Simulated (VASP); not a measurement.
# Mg31InO32 (a cell with a defect) in VASP: a series of runs

Mg31InO32 (a cell with a defect) is run at these levels: PBE0; tasks: single point.

All numbers are computed with VASP 6.6.1; they aren't measurements. Logs are shortened: lines on timing, memory, paths and dates and some standing lists are left out, and cuts for length are marked.

## (1) The cell of the first run

The cell holds a defect, 64 atoms: a = 8.429 Å, b = 8.429 Å, c = 8.429 Å, α = 90.00°, β = 90.00°, γ = 90.00°.

## (2) Single point, PBE0, collinear spin, zero start

Input file POSCAR:

```
Mg31InO32
1.0
    8.4288076000      0.0000000000      0.0000000000
    0.0000000000      8.4288076000      0.0000000000
    0.0000000000      0.0000000000      8.4288076000
Mg O In
31 32 1
Direct
   -0.0003621917     -0.0001716472     -0.0002104906
   -0.0003637203      0.2496042322      0.2495611090
    0.2494120567     -0.0001704253      0.2495629710
    0.2494100591      0.2496039632     -0.0002116004
   -0.0003611014     -0.0001701635      0.4997884136
   -0.0003608807      0.2496045046      0.7500150990
    0.2494107899     -0.0001697904      0.7500150614
    0.2467068943      0.2469026852      0.4997902118
   -0.0003623649      0.4998320756     -0.0002115316
   -0.0003615788      0.7500569334      0.2495619842
    0.2467081433      0.4998328354      0.2468599965
    0.2494108158      0.7500569575     -0.0002112107
   -0.0003624561      0.4998287341      0.4997879796
   -0.0003617587      0.7500570826      0.7500147700
    0.2467062428      0.4998322012      0.7527169676
    0.2467083639      0.7527597555      0.4997887338
    0.4996369907     -0.0001704331     -0.0002119244
    0.4996381424      0.2469007732      0.2468610906
    0.7498634747     -0.0001700313      0.2495622387
    0.7498641581      0.2496032830     -0.0002115887
    0.4996369412     -0.0001724584      0.4997911018
    0.4996352318      0.2469009280      0.7527182133
    0.7498647452     -0.0001696310      0.7500157421
    0.7525653182      0.2468996140      0.4997888436
    0.4996376101      0.4998279522     -0.0002117583
    0.4996370994      0.7527584395      0.2468596306
    0.7525654356      0.4998310419      0.2468584470
    0.7498647596      0.7500560570     -0.0002107520
    0.4996382069      0.7527601406      0.7527178138
    0.7525674954      0.4998314649      0.7527187930
    0.7525675386      0.7527603339      0.4997886372
   -0.0003624726     -0.0001689998      0.2487766398
   -0.0003631521      0.2488183342     -0.0002114308
    0.2486246550     -0.0001684703     -0.0002105858
    0.2497069341      0.2499016668      0.2498595109
   -0.0003637566     -0.0001684465      0.7508009226
   -0.0003643416      0.2467569806      0.4997879248
    0.2465640314     -0.0001703829      0.4997878466
    0.2497074465      0.2499014979      0.7497189279
   -0.0003631010      0.4998304930      0.2467152838
   -0.0003635163      0.7508419551     -0.0002117464
    0.2465618926      0.4998299564     -0.0002117730
    0.2497069782      0.7497615923      0.2498597812
   -0.0003627324      0.4998307757      0.7528613455
   -0.0003613982      0.7529043232      0.4997894691
    0.2322119380      0.4998327560      0.4997897656
    0.2497075907      0.7497607949      0.7497176341
    0.4996364528     -0.0001707280      0.2467149500
    0.4996365159      0.2467551974     -0.0002104253
    0.7506493593     -0.0001687429     -0.0002115436
    0.7495682164      0.2499005585      0.2498576550
    0.4996372442     -0.0001699259      0.7528612979
    0.4996382826      0.2324048907      0.4997884245
    0.7527130245     -0.0001704552      0.4997898952
    0.7495673748      0.2499008063      0.7497180463
    0.4996386984      0.4998319854      0.2323633112
    0.4996371425      0.7529044808     -0.0002117262
    0.7527130668      0.4998309470     -0.0002113562
    0.7495672630      0.7497610049      0.2498583977
    0.4996383378      0.4998327472      0.7672142134
    0.4996380203      0.7672538821      0.4997888474
    0.7670599419      0.4998320475      0.4997896104
    0.7495680993      0.7497610444      0.7497186765
    0.4996365697      0.4998290005      0.4997923287
```

Input file INCAR.step1:

```
SYSTEM = Mg31InO32
PREC     = Accurate       ! precision mode
ENCUT    = 520            ! plane-wave cutoff, eV
EDIFF    = 1E-5           ! SCF threshold, eV
ISMEAR   = -1             ! smearing method
SIGMA    = 0.01           ! smearing width, eV
LREAL    = Auto         
LASPH    = .TRUE.         ! aspherical terms in the spheres
NELM     = 150            ! most SCF steps
ALGO     = Normal         ! electronic algorithm
ISIF     = 2              ! what is computed and relaxed
LWAVE    = .TRUE.         ! write WAVECAR
LCHARG   = .FALSE.        ! write CHGCAR
ISPIN    = 2              ! spin polarisation
MAGMOM   = 0 0 0 0 0 0 0 0 0 0 0 0 0 0 0 0 0 0 0 0 0 0 0 0 0 0 0 0 0 0 0 0 0 0 0 0 0 0 0 0 0 0 0 0 0 0 0 0 0 0 0 0 0 0 0 0 0 0 0 0 0 0 0 0 ! initial moments
LORBIT   = 11             ! projections on sites
NUPDOWN  = 0.0            ! fixed moment
GGA      = PE             ! functional
NELECT   = 268.0        
NBANDS   = 176            ! bands
LUSENCCL = .FALSE.
```

Input file INCAR.step2:

```
SYSTEM = Mg31InO32
PREC     = Accurate       ! precision mode
ENCUT    = 520            ! plane-wave cutoff, eV
EDIFF    = 1E-6           ! SCF threshold, eV
ISMEAR   = -1             ! smearing method
SIGMA    = 0.01           ! smearing width, eV
LREAL    = Auto         
LASPH    = .TRUE.         ! aspherical terms in the spheres
NELM     = 150            ! most SCF steps
ALGO     = Normal         ! electronic algorithm
ISIF     = 2              ! what is computed and relaxed
LWAVE    = .FALSE.        ! write WAVECAR
LCHARG   = .FALSE.        ! write CHGCAR
ISPIN    = 2              ! spin polarisation
MAGMOM   = 0 0 0 0 0 0 0 0 0 0 0 0 0 0 0 0 0 0 0 0 0 0 0 0 0 0 0 0 0 0 0 0 0 0 0 0 0 0 0 0 0 0 0 0 0 0 0 0 0 0 0 0 0 0 0 0 0 0 0 0 0 0 0 0 ! initial moments
LORBIT   = 11             ! projections on sites
NUPDOWN  = 0.0            ! fixed moment
GGA      = PE             ! functional
LHFCALC  = .TRUE.         ! exact exchange
AEXX     = 0.25           ! exact-exchange fraction
PRECFOCK = Fast         
ISTART   = 1            
NELECT   = 268.0        
NBANDS   = 176            ! bands
LUSENCCL = .FALSE.
```

Input file KPOINTS:

```
Automatic mesh
0
G
  1 1 1
  0 0 0
```

Potentials or basis: VASP PAW PBE potentials, release 64 (Mg, O, In_d).

Command:

```
$ cat potpaw_PBE.64/Mg/POTCAR potpaw_PBE.64/O/POTCAR potpaw_PBE.64/In_d/POTCAR > POTCAR
$ cp INCAR.step1 INCAR
$ mpirun -np 1 vasp_gam > vasp.out
$ cp INCAR.step2 INCAR
$ mpirun -np 1 vasp_gam > vasp.out
```

OUTCAR:

```text
SYSTEM = Mg31InO32
   PREC = Accurate
   ENCUT = 520
   EDIFF = 1E-6
   ISMEAR = -1
   LREAL = Auto
   LASPH = .TRUE.
   NELM = 150
   ISIF = 2
   ISPIN = 2
   LORBIT = 11
   NUPDOWN = 0.0
   GGA = PE
   LHFCALC = .TRUE.
   AEXX = 0.25
   PRECFOCK = Fast
   ISTART = 1
   NELECT = 268.0

 ion  position               nearest neighbor table
   1  1.000  1.000  1.000-  41 2.10  34 2.10  32 2.10  50 2.10  36 2.10  33 2.10  10 2.98  12 2.98
                            28 2.98  14 2.98  23 2.98  19 2.98   7 2.98   2 2.98   3 2.98   4 2.98
   2  1.000  0.250  0.250-  33 2.11  32 2.11  51 2.11  35 2.11  40 2.11  37 2.11  27 2.96  24 2.96
                             8 2.96  11 2.96  20 2.98   4 2.98  19 2.98   1 2.98   3 2.98   9 2.98
   3  0.249  1.000  0.250-  34 2.11  32 2.11  43 2.11  35 2.11  48 2.11  38 2.11  16 2.96  26 2.96
                            18 2.96   8 2.96  10 2.98  12 2.98   1 2.98   4 2.98   2 2.98   5 2.98
   4  0.249  0.250  1.000-  34 2.11  33 2.11  39 2.11  35 2.11  42 2.11  49 2.11  22 2.96  15 2.96
                            11 2.96  18 2.96   6 2.98   2 2.98   7 2.98   1 2.98   3 2.98   9 2.98
   5  1.000  1.000  0.500-  38 2.08  45 2.08  54 2.08  37 2.08  32 2.12  36 2.12  16 2.95   8 2.95
                            31 2.95  24 2.95   7 2.98   3 2.98  14 2.98  10 2.98   6 2.98  23 2.98
   6  1.000  0.250  0.750-  36 2.11  33 2.11  39 2.11  55 2.11  44 2.11  37 2.11   8 2.96  15 2.96
                            30 2.96  24 2.96   4 2.98   7 2.98  20 2.98  23 2.98   1 2.98   9 2.98
   7  0.249  1.000  0.750-  34 2.11  36 2.11  47 2.11  39 2.11  52 2.11  38 2.11  22 2.96  16 2.96
                             8 2.96  29 2.96  14 2.98   6 2.98  12 2.98   4 2.98   1 2.98   5 2.98
   8  0.247  0.247  0.500-  37 2.08  38 2.08  39 2.11  35 2.11  46 2.14  53 2.14   5 2.95   6 2.96
                             7 2.96   2 2.96   3 2.96  13 2.98  21 2.98  64 3.01  15 3.01  22 3.01
   9  1.000  0.500  1.000-  42 2.08  58 2.08  40 2.08  44 2.08  41 2.12  33 2.12  30 2.95  15 2.95
[... 75 lines left out ...]
  62  0.767  0.500  0.500-  13 1.96  31 2.14  30 2.14  27 2.14  24 2.14  64 2.25
  63  0.750  0.750  0.750-  30 2.11  29 2.11  31 2.11  23 2.11  14 2.11  28 2.11
  64  0.500  0.500  0.500-  60 2.25  62 2.25  53 2.25  46 2.25  61 2.25  56 2.25  22 3.01  15 3.01
                             8 3.01  29 3.01  30 3.01  24 3.01  16 3.01  18 3.01  11 3.01  26 3.01

  LATTYP: Found a simple cubic cell.
 ALAT       =     8.4288076000

  Lattice vectors:

 A1 = (   8.4288076000,   0.0000000000,   0.0000000000)
 A2 = (   0.0000000000,   8.4288076000,   0.0000000000)
 A3 = (   0.0000000000,   0.0000000000,   8.4288076000)

Analysis of symmetry for initial positions (statically):
=====================================================================
 Subroutine PRICEL returns:
 Original cell was already a primitive cell.

 Routine SETGRP: Setting up the symmetry group for a
 simple cubic supercell.

 Subroutine GETGRP returns: Found 48 space group operations
 (whereof  1 operations were pure point group operations)
 out of a pool of 48 trial point group operations.

The static configuration has the point symmetry C_1 .
 The point group associated with its full space group is O_h .

Analysis of symmetry for dynamics (positions and initial velocities):
=====================================================================
 Subroutine PRICEL returns:
 Original cell was already a primitive cell.

 Routine SETGRP: Setting up the symmetry group for a
 simple cubic supercell.

 Subroutine GETGRP returns: Found 48 space group operations
 (whereof  1 operations were pure point group operations)
 out of a pool of 48 trial point group operations.

The dynamic configuration has the point symmetry C_1 .
 The point group associated with its full space group is O_h .

Analysis of structural, dynamic, and magnetic symmetry:
[... 250 lines left out ...]
   LRPA    =     F    only Hartree local field effects (RPA)
 spin polarized calculation
  energy-cutoff  :      520.00
[... 12 lines left out ...]
  ---------------------------------------------------
  free energy    TOTEN  =      -462.47855389 eV

  energy without entropy =     -462.47855389  energy(sigma->0) =     -462.47855389

 E-fermi :   7.2552     XC(G=0):  -8.7850

 val. band max:        6.9317397385   @ k =   0.0000   0.0000   0.0000
 cond. band min:      10.0512940696   @ k =   0.0000   0.0000   0.0000
 fundamental gap:      3.1195543311
 Fermi energy:         7.2551726940

 spin component 1

 k-point     1 :       0.0000    0.0000    0.0000
  band No.  band energies     occupation
      1     -17.1147      1.00000
      2     -16.3707      1.00000
      3     -16.3707      1.00000
      4     -16.3249      1.00000
      5     -16.3112      1.00000
      6     -16.3112      1.00000
[... 138 lines left out ...]
    145      13.2744      0.00000
    146      13.3815      0.00000
 Fermi energy:         7.2551726940

 spin component 2

 k-point     1 :       0.0000    0.0000    0.0000
  band No.  band energies     occupation
      1     -17.1147      1.00000
      2     -16.3707      1.00000
      3     -16.3707      1.00000
      4     -16.3249      1.00000
      5     -16.3112      1.00000
      6     -16.3112      1.00000
[... 138 lines left out ...]
    145      13.2744      0.00000
    146      13.3815      0.00000
 [bands above 146 left out]

------------------------ aborting loop because EDIFF is reached ----------------------------------------

  FORCE on cell =-STRESS in cart. coord.  units (eV):
  Direction    XX          YY          ZZ          XY          YZ          ZX
  --------------------------------------------------------------------------------------
  -------------------------------------------------------------------------------------
  Total       24.5988711     24.5988711     24.5988711      0.0000000      0.0000000      0.0000000
  in kB       65.8153716     65.8153716     65.8153716      0.0000000      0.0000000      0.0000000
  external PRESSURE =      65.8153716 kB  Pullay stress =       0.0000000 kB

 VOLUME and BASIS-vectors are now :
 -----------------------------------------------------------------------------
  energy-cutoff  :      520.00
  volume of cell :      598.82
      direct lattice vectors                 reciprocal lattice vectors
     8.428807600  0.000000000  0.000000000     0.118640743  0.000000000  0.000000000
     0.000000000  8.428807600  0.000000000     0.000000000  0.118640743  0.000000000
     0.000000000  0.000000000  8.428807600     0.000000000  0.000000000  0.118640743

 POSITION                                       TOTAL-FORCE (eV/Angst)
 -----------------------------------------------------------------------------------
      8.42575      8.42736      8.42703         0.000000      0.000000      0.000000
      8.42574      2.10387      2.10350         0.000000      0.020292      0.020292
      2.10225      8.42737      2.10352         0.020292      0.000000      0.020292
      2.10223      2.10386      8.42702         0.020292      0.020292      0.000000
      8.42576      8.42737      4.21262         0.000000      0.000000      0.000000
      8.42577      2.10387      6.32173         0.000000      0.020292     -0.020292
[... 56 lines left out ...]
      6.31797      6.31959      6.31923         0.043651      0.043651      0.043651
      4.21134      4.21296      4.21265         0.000000      0.000000      0.000000
 -----------------------------------------------------------------------------------
    total drift:                                0.002494     -0.002613      0.002108

  FREE ENERGIE OF THE ION-ELECTRON SYSTEM (eV)
  ---------------------------------------------------
  free  energy   TOTEN  =      -462.4785538933 eV

  energy  without entropy=     -462.4785538933  energy(sigma->0) =     -462.47855389

 total charge

# of ion       s       p       d       tot
------------------------------------------
    1        0.150   0.182   0.080   0.412
    2        0.149   0.179   0.077   0.405
    3        0.149   0.179   0.077   0.405
    4        0.149   0.179   0.077   0.405
    5        0.154   0.185   0.082   0.421
    6        0.149   0.179   0.077   0.405
[... 56 lines left out ...]
   63        1.553   3.583   0.000   5.136
   64        1.029   0.594  10.032  11.655
--------------------------------------------------
tot         55.595 120.817  12.476 188.889

 magnetization (x)

# of ion       s       p       d       tot
------------------------------------------
    1        0.000   0.000   0.000   0.000
    2        0.000   0.000   0.000   0.000
    3        0.000   0.000   0.000   0.000
    4        0.000   0.000   0.000   0.000
    5        0.000   0.000   0.000   0.000
    6        0.000   0.000   0.000   0.000
[... 56 lines left out ...]
   63       -0.000  -0.000   0.000  -0.000
   64       -0.000   0.000  -0.000  -0.000
--------------------------------------------------
tot         -0.000  -0.000   0.000  -0.000
```

Run time: 10 min. Hardware: 1 × NVIDIA H100 80GB with 1 thread of AMD EPYC 7R13 (Zen 3), shared host; peak memory 1.5 GiB.

Results:

```
Free energy                                           : -462.4786 eV
Largest force                                         : 0.317 eV/Å
Net moment                                            : 0.00 μB per cell
Valence electrons inside the program's atomic spheres : Mg 0.41, 0.42, 0.46 (each value once); O 5.14; In 11.65
```

Forces in eV/Å, atoms in the order of the input:
```
Mg   0.000  0.000  0.000
Mg   0.000  0.020  0.020
Mg   0.020  0.000  0.020
Mg   0.020  0.020  0.000
Mg   0.000  0.000  0.000
Mg   0.000  0.020 -0.020
Mg   0.020  0.000 -0.020
Mg   0.035  0.035  0.000
Mg   0.000  0.000  0.000
Mg   0.000 -0.020  0.020
Mg   0.035  0.000  0.035
Mg   0.020 -0.020  0.000
Mg   0.000  0.000  0.000
Mg   0.000 -0.020 -0.020
Mg   0.035  0.000 -0.035
Mg   0.035 -0.035  0.000
Mg   0.000  0.000  0.000
Mg   0.000  0.035  0.035
Mg  -0.020  0.000  0.020
Mg  -0.020  0.020  0.000
Mg   0.000  0.000  0.000
Mg   0.000  0.035 -0.035
Mg  -0.020  0.000 -0.020
Mg  -0.035  0.035  0.000
Mg   0.000  0.000  0.000
Mg   0.000 -0.035  0.035
Mg  -0.035  0.000  0.035
Mg  -0.020 -0.020  0.000
Mg   0.000 -0.035 -0.035
Mg  -0.035  0.000 -0.035
Mg  -0.035 -0.035  0.000
O    0.000  0.000 -0.024
O    0.000 -0.024  0.000
O   -0.024  0.000  0.000
O   -0.044 -0.044 -0.044
O    0.000  0.000  0.024
O    0.000 -0.066  0.000
O   -0.066  0.000  0.000
O   -0.044 -0.044  0.044
O    0.000  0.000 -0.066
O    0.000  0.024  0.000
O   -0.066  0.000  0.000
O   -0.044  0.044 -0.044
O    0.000  0.000  0.066
O    0.000  0.066  0.000
O   -0.317  0.000  0.000
O   -0.044  0.044  0.044
O    0.000  0.000 -0.066
O    0.000 -0.066  0.000
O    0.024  0.000  0.000
O    0.044 -0.044 -0.044
O    0.000  0.000  0.066
O    0.000 -0.317  0.000
O    0.066  0.000  0.000
O    0.044 -0.044  0.044
O    0.000  0.000 -0.317
O    0.000  0.066  0.000
O    0.066  0.000  0.000
O    0.044  0.044 -0.044
O    0.000  0.000  0.317
O    0.000  0.317  0.000
O    0.317  0.000  0.000
O    0.044  0.044  0.044
In   0.000  0.000  0.000
```

Caveat: the k points lie up to 0.75 Å⁻¹ apart; the cell carries a net charge on a neutralising background, which shifts energy and pressure; the cell is charged against a uniform background, so pressure and absolute levels hang on convention; the PAW data sets were made with another functional, which shifts forces and pressure a little; spin-orbit coupling is left out, which moves the levels of the heavy elements; the total moment is fixed, so each spin has its own Fermi level.

## (3) Single point, PBE0, collinear spin

POSCAR is that of step 2.

Input file INCAR.step1:

```
  PREC = Accurate
  ENCUT = 520
  EDIFF = 1E-5
  ISMEAR = -1
  SIGMA = 0.01
  LREAL = Auto
  LASPH = True
  NELM = 150
  ALGO = Normal
  ISIF = 2
  LWAVE = True
  ISPIN = 2
  MAGMOM = 0 0 0 0 0 0 0 0 0 0 0 0 0 0 0 0 0 0 0 0 0 0 0 0 0 0 0 0 0 0 0 0 0 0 0 0 0 0 0 0 0 0 0 0 0 -0.03 0 0 0 0 0 0 -0.03 0 0 -0.03 0 0 0 -0.03 -0.03 -0.03 0 -0.08
  LORBIT = 11
  NUPDOWN = 0.0
  GGA = PE
  NELECT = 268.0
  NBANDS = 176
  LUSENCCL = False
```

Input file INCAR.step2:

```
  PREC = Accurate
  ENCUT = 520
  EDIFF = 1E-6
  ISMEAR = -1
  SIGMA = 0.01
  LREAL = Auto
  LASPH = True
  NELM = 150
  ALGO = Normal
  ISIF = 2
  LWAVE = False
  LCHARG = True
  ISPIN = 2
  MAGMOM = 0 0 0 0 0 0 0 0 0 0 0 0 0 0 0 0 0 0 0 0 0 0 0 0 0 0 0 0 0 0 0 0 0 0 0 0 0 0 0 0 0 0 0 0 0 -0.03 0 0 0 0 0 0 -0.03 0 0 -0.03 0 0 0 -0.03 -0.03 -0.03 0 -0.08
  LORBIT = 11
  NUPDOWN = 0.0
  GGA = PE
  LHFCALC = True
  AEXX = 0.25
  PRECFOCK = Fast
  LELF = True
  LVHAR = True
  ISTART = 1
  NELECT = 268.0
  NBANDS = 176
  LUSENCCL = False
```

Input file KPOINTS:

```
Automatic mesh
0
Gamma
  1 1 1
```

Potentials or basis: VASP PAW PBE potentials, release 64 (Mg, O, In_d).

Command:

```
$ cat potpaw_PBE.64/Mg/POTCAR potpaw_PBE.64/O/POTCAR potpaw_PBE.64/In_d/POTCAR > POTCAR
$ cp INCAR.step1 INCAR
$ mpirun -np 1 vasp_gam > vasp.out
$ cp INCAR.step2 INCAR
$ mpirun -np 1 vasp_gam > vasp.out
```

Run time: 8.6 min. Hardware: 1 × NVIDIA H100 80GB with 1 thread of AMD EPYC 7R13 (Zen 3), shared host; peak memory 1.6 GiB.

The run converged. Its results:

- Free energy: -462.4786 eV
- Largest force: 0.317 eV/Å
- Net moment: 0.00 μB per cell
- Valence electrons inside the program's atomic spheres: Mg 0.41, 0.42, 0.46 (each value once); O 5.14; In 11.65

Forces in eV/Å, atoms in the order of the input:
```
Mg   0.000  0.000  0.000
Mg   0.000  0.020  0.020
Mg   0.020  0.000  0.020
Mg   0.020  0.020  0.000
Mg   0.000  0.000  0.000
Mg   0.000  0.020 -0.020
Mg   0.020  0.000 -0.020
Mg   0.035  0.035  0.000
Mg   0.000  0.000  0.000
Mg   0.000 -0.020  0.020
Mg   0.035  0.000  0.035
Mg   0.020 -0.020  0.000
Mg   0.000  0.000  0.000
Mg   0.000 -0.020 -0.020
Mg   0.035  0.000 -0.035
Mg   0.035 -0.035  0.000
Mg   0.000  0.000  0.000
Mg   0.000  0.035  0.035
Mg  -0.020  0.000  0.020
Mg  -0.020  0.020  0.000
Mg   0.000  0.000  0.000
Mg   0.000  0.035 -0.035
Mg  -0.020  0.000 -0.020
Mg  -0.035  0.035  0.000
Mg   0.000  0.000  0.000
Mg   0.000 -0.035  0.035
Mg  -0.035  0.000  0.035
Mg  -0.020 -0.020  0.000
Mg   0.000 -0.035 -0.035
Mg  -0.035  0.000 -0.035
Mg  -0.035 -0.035  0.000
O    0.000  0.000 -0.024
O    0.000 -0.024  0.000
O   -0.024  0.000  0.000
O   -0.044 -0.044 -0.044
O    0.000  0.000  0.024
O    0.000 -0.066  0.000
O   -0.066  0.000  0.000
O   -0.044 -0.044  0.044
O    0.000  0.000 -0.066
O    0.000  0.024  0.000
O   -0.066  0.000  0.000
O   -0.044  0.044 -0.044
O    0.000  0.000  0.066
O    0.000  0.066  0.000
O   -0.317  0.000  0.000
O   -0.044  0.044  0.044
O    0.000  0.000 -0.066
O    0.000 -0.066  0.000
O    0.024  0.000  0.000
O    0.044 -0.044 -0.044
O    0.000  0.000  0.066
O    0.000 -0.317  0.000
O    0.066  0.000  0.000
O    0.044 -0.044  0.044
O    0.000  0.000 -0.317
O    0.000  0.066  0.000
O    0.066  0.000  0.000
O    0.044  0.044 -0.044
O    0.000  0.000  0.317
O    0.000  0.317  0.000
O    0.317  0.000  0.000
O    0.044  0.044  0.044
In   0.000  0.000  0.000
```

Caveat: the k points lie up to 0.75 Å⁻¹ apart; the cell carries a net charge on a neutralising background, which shifts energy and pressure; the cell is charged against a uniform background, so pressure and absolute levels hang on convention; the PAW data sets were made with another functional, which shifts forces and pressure a little; spin-orbit coupling is left out, which moves the levels of the heavy elements; the total moment is fixed, so each spin has its own Fermi level.
